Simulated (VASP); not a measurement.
**B5W2 with r2SCAN: from relaxation to properties**

Wanted: the relaxed cell of B5W2 and its properties. The steps: relaxing cell and atoms (r2SCAN), second relaxation, density, ELF and potential (r2SCAN), bands along the symmetry lines (r2SCAN), density of states (r2SCAN) and optical spectrum (r2SCAN). The start is a cell from a database of measured crystal structures.

Method: r2SCAN; plane waves and PAW (B, W), in VASP 6.6.1.

This is a report of a sequence of runs, with most program output left out.

### 1. The structure

Before any relaxation, the start is as follows. It takes space group R-3m (No. 166, trigonal). Conventional cell: a = 3.011 Å, b = 3.011 Å, c = 20.930 Å, α = 90.00°, β = 90.00°, γ = 120.00°. Nearest to B lie 6 B at 1.78 to 1.92 Å and 4 W at 2.31 to 2.32 Å. Nearest to B lie 3 B at 1.74 Å and 6 W at 2.34 to 2.35 Å. Nearest to B lie 6 B at 1.78 Å and 6 W at 2.59 Å. Nearest to W lie 13 B at 2.31 to 2.59 Å. Farther neighbours are not listed.

Structure file:

```xyz
7
Lattice="3.0110 0.0000 0.0000 -1.5055 -2.6076 0.0000 0.0000 1.7384 -6.9767" Properties=species:S:1:pos:R:3 pbc="T T T"
B     1.5055   -0.8692   -3.0837
B     0.0000    0.0000   -3.8930
B     1.5055   -0.8692   -0.0070
B     0.0000    0.0000   -6.9697
B     1.5055    0.8692   -3.4883
W     1.5055   -0.8692   -5.4069
W     0.0000    0.0000   -1.5698
```

### 2. Relaxing cell and atoms (r2SCAN)

Properties are meant for the cell that this level of theory prefers, so cell and atoms are relaxed first (ISIF = 3) until forces and stress are small; EDIFFG sets the threshold. r2SCAN adds the kinetic-energy density, costs more than a GGA and is run with LASPH.

Input file INCAR:

```
SYSTEM = B5W2
PREC = Accurate
ENCUT = 420
EDIFF = 1E-06
NELM = 100
ISMEAR = 0
SIGMA = 0.05
LREAL = .FALSE.
ALGO = Normal
METAGGA = R2SCAN
LASPH = .TRUE.
NBANDS = 20
LORBIT = 11
LWAVE = .FALSE.
LCHARG = .FALSE.
KPAR = 4
IBRION = 2
NSW = 60
ISIF = 3
EDIFFG = -0.01
```

Input file POSCAR:

```
B5W2
1.0
    3.0110000000      0.0000000000      0.0000000000
   -1.5055000000     -2.6076024908      0.0000000000
    0.0000000000      1.7384016605     -6.9766666667
B W
5 2
Direct
    0.8140000000      0.6280000000      0.4420000000
    0.1860000000      0.3720000000      0.5580000000
    0.6670000000      0.3340000000      0.0010000000
    0.3330000000      0.6660000000      0.9990000000
    0.5000000000      0.0000000000      0.5000000000
    0.9250000000      0.8500000000      0.7750000000
    0.0750000000      0.1500000000      0.2250000000
```

Input file KPOINTS:

```
Automatic mesh
0
Gamma
8 8 8
0 0 0
```

PAW data sets: B and W (PBE family, release 64).

Started as:

```sh
$ mpirun -np 4 vasp_std
```

Run time: 2.7 min. Hardware: 4 MPI ranks of Intel Xeon 6975P-C (Granite Rapids), shared host; peak memory 0.74 GiB; 9.6 min of CPU time.

This run has no spin polarisation. Its electron count is odd, so without a moment it is a metal by construction. The PAW data sets were made with PBE, which is usual practice but a small mismatch for other functionals. The data set W keeps the semicore shell frozen, which is cheaper and a little less accurate. The run keeps the 12 symmetry operations of its start, so it cannot find a distortion of lower symmetry.

Step by step:

```csv
step,energy less that of the first step (eV),largest force (eV/Å),pressure (GPa),volume (Å³)
1,0.0000,0.5010,23.63,54.78
2,0.2998,0.2497,-27.67,64.44
3,-0.2651,0.3169,-1.28,58.48
4,-0.2653,0.3198,-0.74,58.39
5,-0.2832,0.1982,-0.14,58.29
6,-0.2870,0.0827,0.44,58.21
7,-0.2870,0.0895,0.37,58.22
8,-0.2894,0.0546,-0.41,58.36
9,-0.2894,0.0535,-0.59,58.40
10,-0.2895,0.0182,0.75,58.17
11,-0.2898,0.0332,0.12,58.27
12,-0.2898,0.0339,0.11,58.28
13,-0.2899,0.0064,0.00,58.29
```

```csv
"conventional cell, symmetrised",before,after,change
a (Å),3.011,3.080,+2.3 %
b (Å),3.011,3.080,+2.3 %
c (Å),20.930,21.286,+1.7 %
volume (Å³/atom),7.83,8.33,+6.4 %
```

The atoms that moved most (Å, as changes of fractional coordinates times the final cell):

```csv
atom,dx,dy,dz,length
W6,0.000,0.000,0.044,0.044
W7,0.000,0.000,-0.044,0.044
B4,0.000,0.000,0.038,0.038
B3,0.000,0.000,-0.038,0.038
B1,0.000,0.000,-0.022,0.022
B2,0.000,0.000,0.022,0.022
```

The relaxed structure:

```cif
data_structure
_symmetry_space_group_name_H-M 'P 1'
_symmetry_Int_Tables_number 1
_cell_length_a 3.0801
_cell_length_b 3.0801
_cell_length_c 7.3148
_cell_angle_alpha 102.154
_cell_angle_beta 90.000
_cell_angle_gamma 120.000
_cell_volume 58.29
loop_
_atom_site_label
_atom_site_type_symbol
_atom_site_fract_x
_atom_site_fract_y
_atom_site_fract_z
_atom_site_occupancy
B1 B 0.81505 0.63009 0.44514 1
B2 B 0.18496 0.36991 0.55487 1
B3 B 0.66876 0.33753 0.00629 1
B4 B 0.33124 0.66247 0.99371 1
B5 B 0.50000 0.00000 0.50000 1
W6 W 0.92295 0.84591 0.76886 1
W7 W 0.07705 0.15409 0.23114 1
```

Numbers from this step:

| Quantity | Value |
| --- | --- |
| electrons | 27 |
| bands | 20 |
| irreducible k points | 65 |
| symmetry operations | 12 |
| free energy (TOTEN) | -137.5717 eV |
| energy at zero smearing | -137.5701 eV |
| Fermi energy | 10.26 eV |
| pressure | 0.004394 GPa |
| metallic | yes |
| SCF cycles over all ionic steps | 80 |

It ends with a largest force of 0.006 eV/Å and a pressure of 0.00 GPa. The volume lies +6.4 % from that of the database's start.

### 3. Second relaxation

The basis stayed that of the start cell while the cell moved. A rerun from the cell reached resets it; the error of the finite cutoff stays. The mesh changes with the cell too.

INCAR is that of step 2.

Input file POSCAR:

```
B5W2
1.0
    3.0800612438      0.0000000000      0.0000000000
   -1.5400306219     -2.6674112823      0.0000000000
    0.0000000000      1.7782741882     -7.0953580743
B W
5 2
Direct
    0.8150449992      0.6300899984      0.4451349976
    0.1849550008      0.3699100016      0.5548650024
    0.6687627065      0.3375254131      0.0062881196
    0.3312372935      0.6624745869      0.9937118804
    0.5000000000      0.0000000000      0.5000000000
    0.9229543932      0.8459087865      0.7688631797
    0.0770456068      0.1540912135      0.2311368203
```

Input file KPOINTS:

```
Automatic mesh
0
Gamma
7 7 7
0 0 0
```

Started as:

```sh
$ mpirun -np 4 vasp_std
```

Wall time 63 s (4 MPI ranks); peak memory 0.8 GiB.

Step by step:

```csv
step,energy less that of the first step (eV),largest force (eV/Å),pressure (GPa),volume (Å³)
1,0.0000,0.1968,-0.24,58.29
2,-0.0036,0.0747,0.26,58.19
3,-0.0039,0.0334,0.45,58.15
4,-0.0037,0.0109,-0.72,58.35
5,-0.0040,0.0151,-0.05,58.24
6,-0.0040,0.0138,-0.07,58.24
7,-0.0040,0.0045,-0.01,58.23
```

```csv
"conventional cell, symmetrised",before,after,change
a (Å),3.080,3.083,+0.1 %
b (Å),3.080,3.083,+0.1 %
c (Å),21.286,21.216,-0.3 %
volume (Å³/atom),8.33,8.32,-0.1 %
```

The atoms that moved most (Å, as changes of fractional coordinates times the final cell):

```csv
atom,dx,dy,dz,length
W6,0.000,0.000,-0.015,0.015
W7,0.000,0.000,0.015,0.015
```

Final coordinates:

```xyz
7
Lattice="3.0834 0.0000 0.0000 -1.5417 -2.6703 0.0000 0.0000 1.7802 -7.0721" Properties=species:S:1:pos:R:3 pbc="T T T"
B     1.5417   -0.8901   -3.1442
B     0.0000    0.0000   -3.9278
B     1.5417   -0.8901   -0.0464
B     0.0000    0.0000   -7.0256
B     1.5417    0.8901   -3.5360
W     1.5417   -0.8901   -5.4523
W     0.0000    0.0000   -1.6198
```

Numbers from this step:

```
irreducible k points            : 44
free energy (TOTEN)             : -137.6383 eV
energy at zero smearing         : -137.6369 eV
Fermi energy                    : 10.24 eV
pressure                        : -0.009939 GPa
SCF cycles over all ionic steps : 38
```

It ends with a largest force of 0.004 eV/Å and a pressure of -0.01 GPa. The volume moved by only 0.11 %, so the volume is settled.

### 4. Density, ELF and potential (r2SCAN)

The relaxed cell gets a fresh self-consistent run, on a basis set for its own volume, to fix the density and to check the remaining stress.

INCAR, as its differences from that of step 3:

```diff
@@ -14,7 +14,5 @@
 LWAVE = .FALSE.
-LCHARG = .FALSE.
-KPAR = 4
-IBRION = 2
-NSW = 60
-ISIF = 3
-EDIFFG = -0.01
+LCHARG = .TRUE.
+ISIF = 2
+LELF = .TRUE.
+LVHAR = .TRUE.
```

Input file POSCAR:

```
B5W2
1.0
    3.0833744089      0.0000000000      0.0000000000
   -1.5416872044     -2.6702805674      0.0000000000
    0.0000000000      1.7801870450     -7.0720760829
B W
5 2
Direct
    0.8148668588      0.6297337176      0.4446005764
    0.1851331412      0.3702662824      0.5553994236
    0.6688558532      0.3377117066      0.0065675598
    0.3311441468      0.6622882934      0.9934324402
    0.5000000000      0.0000000000      0.5000000000
    0.9236524967      0.8473049936      0.7709574903
    0.0763475033      0.1526950064      0.2290425097
```

KPOINTS is that of step 3.

Started as:

```sh
$ mpirun -np 4 vasp_std
```

Elapsed: 20 s, on 4 MPI ranks; peak memory 0.52 GiB.

This step gave:

* electronic steps: 13
* pressure: -0.003032 GPa

Valence electrons inside each PAW sphere by angular momentum. Sphere charges, by row:

```csv
atom,s (e),p (e),d (e),tot (e)
B1,0.671,1.308,0,1.979
B2,0.671,1.308,0,1.979
B3,0.662,1.305,0,1.967
B4,0.662,1.305,0,1.967
B5,0.656,1.269,0,1.926
W6,0.496,0.68,4.513,5.689
W7,0.496,0.68,4.513,5.689
```

Electrostatic potential energy in the ac plane of the conventional cell at fractional y = 0.000, with atoms of B and W within 0.2 Å of it. With pseudopotentials it is smooth inside the atoms' cores, unlike the true potential.

Values in eV, 24 rows by 14 columns, each cell a mean:
```
-11 -10  -8  -6  -5  -4  -4  -5  -4  -4  -5  -7  -9 -11
-31 -30 -26 -20 -14  -7  -3  -2  -4  -9 -16 -22 -28 -31
-23 -22 -18 -14  -9  -5  -3  -2  -3  -6 -10 -15 -19 -22
-18 -17 -11  -6  -5  -6  -7  -7  -7  -6  -5  -7 -13 -17
-12 -22 -28 -14  -6  -5  -5  -5  -5  -5  -7 -19 -29 -18
 -6  -5  -4  -5  -7  -9 -11 -11 -11  -8  -6  -4  -4  -5
 -2  -2  -3  -5  -7 -10 -12 -13 -12  -9  -6  -4  -2  -2
-15 -20 -23 -12  -5  -4  -5  -5  -5  -4  -6 -15 -24 -18
-16 -18 -15  -7  -5  -5  -6  -6  -5  -5  -5  -9 -17 -18
 -1  -1  -2  -5  -8 -12 -14 -14 -13 -11  -7  -4  -2  -1
 -2  -2  -2  -3  -5  -8  -9 -10  -9  -7  -5  -3  -2  -2
-16 -21 -22 -12  -6  -6  -6  -7  -6  -5  -6 -15 -23 -19
-17 -19 -17  -9  -5  -5  -6  -6  -6  -5  -5 -11 -19 -18
 -1  -1  -2  -4  -6  -9 -11 -12 -11  -8  -6  -3  -1  -1
 -1  -1  -2  -4  -7 -10 -12 -13 -12  -9  -6  -4  -2  -1
-15 -20 -20 -10  -5  -5  -5  -5  -5  -4  -6 -13 -22 -18
-16 -19 -18  -9  -5  -5  -5  -6  -5  -5  -5 -12 -20 -18
 -1  -1  -3  -5  -8 -12 -14 -14 -13 -11  -7  -4  -2  -1
-12 -11  -7  -5  -6  -7  -9  -9  -9  -7  -5  -5  -8 -11
-12 -22 -29 -15  -6  -5  -5  -6  -5  -5  -7 -20 -30 -19
-14 -12  -8  -5  -5  -5  -6  -6  -6  -5  -5  -6 -10 -13
-27 -25 -22 -17 -11  -6  -3  -2  -3  -7 -13 -18 -23 -26
-29 -28 -24 -19 -12  -6  -3  -2  -3  -8 -14 -20 -26 -28
 -7  -7  -6  -4  -4  -5  -5  -6  -5  -5  -4  -5  -6  -7
```
Columns run along a (3.1 Å; values clipped at the 3rd and 97th percentile), rows up along c (21.2 Å), edges of the conventional cell, whose origin can differ from the input's. Atoms in or near the plane, at fractional coordinates: B at (0.00, 0.19), B at (0.00, 0.81), B at (0.00, 0.33), B at (0.00, 0.67), B at (0.00, 0.50), W at (0.00, 0.08), W at (0.00, 0.92).

ELF in the ac plane of the conventional cell at fractional y = 0.000, with atoms of B and W within 0.2 Å of it. It is the smooth field of the valence electrons, not physical close to the nuclei.

Ten even steps from '_' (0.01) to '@' (0.74), each cell a mean:
```
....--==**%%@@@@%%##++==::..
______..::--==++==--::..____
......::--++******==--::....
********##%%%%@@%%####******
::--**####********######++--
####**++==--::::::--==**####
++++++====--::::::--====++++
--==**%%%%##******##%%%%++--
++++########******######**++
++++==------::::::----====++
++++======================++
::--**%%############%%##++--
--==**##################**==
========--------------======
++++++==--------------==++++
--==**%%%%##########%%%%**==
==++##%%##****++**##%%%%**++
++======--::::::::----====++
######**++--::::--==++######
..::++##############%%##==::
**********##%%@@%%##********
____..::--==++**++==::....__
______..--==++++==--::..____
..::--++##%%@@@@@@%%**==::::
```
Columns run along a (3.1 Å), rows up along c (21.2 Å), edges of the conventional cell, whose origin can differ from the input's. Atoms in or near the plane, at fractional coordinates: B at (0.00, 0.19), B at (0.00, 0.81), B at (0.00, 0.33), B at (0.00, 0.67), B at (0.00, 0.50), W at (0.00, 0.08), W at (0.00, 0.92).

Valence density in the ac plane of the conventional cell at fractional y = 0.000, with atoms of B and W within 0.2 Å of it. It is the smooth field of the valence electrons, not physical close to the nuclei.

Ten even steps from '_' (0.23 e/Å³) to '@' (0.82 e/Å³), each cell a mean:
```
....::::--==++++==--::::::..
@@%%##++--..____..::==**##@@
****++--::::......::--==++**
**++++====++******++====++++
==**##**++==------==++**##++
--::::::::::::::::::::::::--
........::::----::::........
==**##**==--------==++**##++
==++++==------------====++++
______....::------::..______
______....::------::....____
--++****++++++++++++++****==
--==++++==============++++==
________..::------::..______
____......::------::....____
==++**++==--------====++**++
++++**++==--::::----==++**++
____......::------::....____
====--::::::::::::::::----==
==**##**++========++++####++
++++==--====++++++========++
####++==::........::--==**##
@@##**++--........::--++**%%
____..::--==****++==::....__
```
Columns run along a (3.1 Å), rows up along c (21.2 Å), edges of the conventional cell, whose origin can differ from the input's. Atoms in or near the plane, at fractional coordinates: B at (0.00, 0.19), B at (0.00, 0.81), B at (0.00, 0.33), B at (0.00, 0.67), B at (0.00, 0.50), W at (0.00, 0.08), W at (0.00, 0.92).

In this run the pressure is 0.00 GPa, small enough to go on.

### 5. Bands along the symmetry lines (r2SCAN)

Levels along the symmetry lines show where the bands peak and cross; KPOINTS_OPT computes them in the converged potential.

Input file INCAR:

```
SYSTEM = B5W2
PREC = Accurate
ENCUT = 420
EDIFF = 1E-06
NELM = 100
ISMEAR = 0
SIGMA = 0.05
LREAL = .FALSE.
ALGO = Normal
METAGGA = R2SCAN
LASPH = .TRUE.
NBANDS = 31
LORBIT = 11
LWAVE = .FALSE.
LCHARG = .FALSE.
KPAR = 4
```

POSCAR is that of step 4.

KPOINTS is that of step 4.

Input file KPOINTS_OPT:

```
Line mode
12
Line-mode
Reciprocal
  0.00000000   0.00000000   0.00000000 GAMMA
  0.50000000   0.00000000   0.00000000 L

  0.50000000   0.00000000   0.00000000 L
  0.32277279   0.35445442  -0.17722721 B1

  0.32277279   0.32277279   0.17722721 B
  0.00000000   0.00000000   0.50000000 Z

  0.00000000   0.00000000   0.50000000 Z
  0.00000000   0.00000000   0.00000000 GAMMA

  0.00000000   0.00000000   0.00000000 GAMMA
  0.33861360   0.33861360  -0.33861360 X

  0.32277279   0.33861360   0.00000000 Q
  0.00000000   0.50000000   0.00000000 F

  0.00000000   0.50000000   0.00000000 F
  0.00000000   0.48415919   0.17722721 P1

  0.00000000   0.48415919   0.17722721 P1
  0.00000000   0.00000000   0.50000000 Z

  0.50000000   0.00000000   0.00000000 L
  0.48415919   0.00000000   0.33861360 P
```

Started as:

```sh
$ mpirun -np 4 vasp_std
```

The job ended after 58 s (4 MPI ranks; peak memory 0.9 GiB).

Spin-orbit coupling is off here; with elements this heavy it splits and shifts levels by tenths of an eV or more. The cell is typed on its shortest vectors, so the axes of tensors and the coordinates of k-points follow the printed cell and not the standard setting.

This step gave:

- electronic steps: 14
- bands: 31
- pressure: -0.007114 GPa

The electronic bands at the labelled points (eV, zero at the Fermi level; # counts the bands kept):

```csv
point,#7,#8,#9,#10,#11,#12,#13,#14
Γ,-3.73,-3.73,-2.21,-2.21,-2.04,-0.68,-0.68,0.72
0.45 of the way,-4.87,-3.56,-1.99,-1.47,-1.01,0.72,0.95,1.23
L,-5.30,-4.66,-1.48,0.38,0.80,1.32,1.83,2.15
0.55 of the way,-5.40,-4.69,-0.51,-0.05,0.09,1.53,1.82,2.51
B1,-5.37,-5.04,-1.25,-0.19,0.87,1.02,2.04,3.48
jump to B,-5.37,-5.04,-1.25,-0.19,0.87,1.02,2.04,3.48
0.45 of the way,-4.97,-3.45,-2.13,-2.09,0.16,0.95,1.30,1.85
Z,-3.36,-3.36,-2.58,-2.27,-2.27,-0.29,-0.29,0.22
0.55 of the way,-3.74,-3.74,-2.26,-1.62,-1.62,-1.40,-1.40,1.33
Γ,-3.73,-3.73,-2.21,-2.21,-2.04,-0.68,-0.68,0.72
0.45 of the way,-4.25,-3.84,-2.19,-1.79,0.19,0.44,1.56,2.06
X,-5.24,-5.18,-1.22,0.19,0.31,1.15,2.20,3.02
jump to Q,-5.24,-5.18,-1.22,0.19,0.31,1.15,2.20,3.02
0.45 of the way,-5.61,-3.69,-3.16,0.81,0.86,1.77,2.01,2.91
F,-5.84,-4.87,-1.56,0.20,0.61,1.84,2.03,2.15
0.45 of the way,-5.81,-4.86,-1.50,-0.09,0.92,1.83,2.04,2.08
P1,-5.71,-4.81,-1.27,-0.57,1.41,1.79,1.95,2.04
0.45 of the way,-4.76,-4.25,-1.45,-0.83,-0.59,-0.26,0.52,1.36
Z,-3.36,-3.36,-2.58,-2.27,-2.27,-0.29,-0.29,0.22
jump to L,-5.30,-4.66,-1.48,0.38,0.80,1.32,1.83,2.15
0.45 of the way,-5.42,-4.71,-1.28,-0.41,1.42,1.61,1.87,2.20
P,-5.71,-4.81,-1.27,-0.57,1.41,1.79,1.95,2.04
```

Of the projections kept (B, W), the largest for each band there; the rest of the weight can lie on other orbitals:

```csv
point,#7,#8,#9,#10,#11,#12,#13,#14
Γ,B 0.63,B 0.63,W 0.90,W 0.90,W 0.78,W 0.70,W 0.70,W 0.69
L,W 0.60,W 0.70,B 0.68,W 0.69,W 0.91,W 0.51,W 0.97,W 0.99
B1,W 0.71,W 0.70,W 0.85,W 0.82,W 0.88,W 0.82,W 0.85,W 0.80
B,W 0.71,W 0.70,W 0.85,W 0.82,W 0.88,W 0.82,W 0.85,W 0.80
Z,B 0.88,B 0.88,W 0.55,W 0.95,W 0.95,W 0.90,W 0.90,W 0.58
Γ,B 0.63,B 0.63,W 0.90,W 0.90,W 0.78,W 0.70,W 0.70,W 0.69
```

There is no gap at this level.

[end of part 1 of 2]

[Lines on the potential files, build, host, timing and source positions are cut from VASP's logs without a mark.]

[Logs are printed without paths, hosts, clocks, repeated set-up lines and the standing remarks that a program may print on its own settings, such as how far it seeks lower states.]

[Hosts, paths, dates, database ids (printed as entryN), source tags and the programs' standing remarks are cut or masked in the printed files.]

[A measured line is paired with the nearest computed mode of its activity, which favours agreement.]

[In band tables of VASP the shares of atoms and orbitals are scaled to a sum of 1 inside the atoms' spheres.]
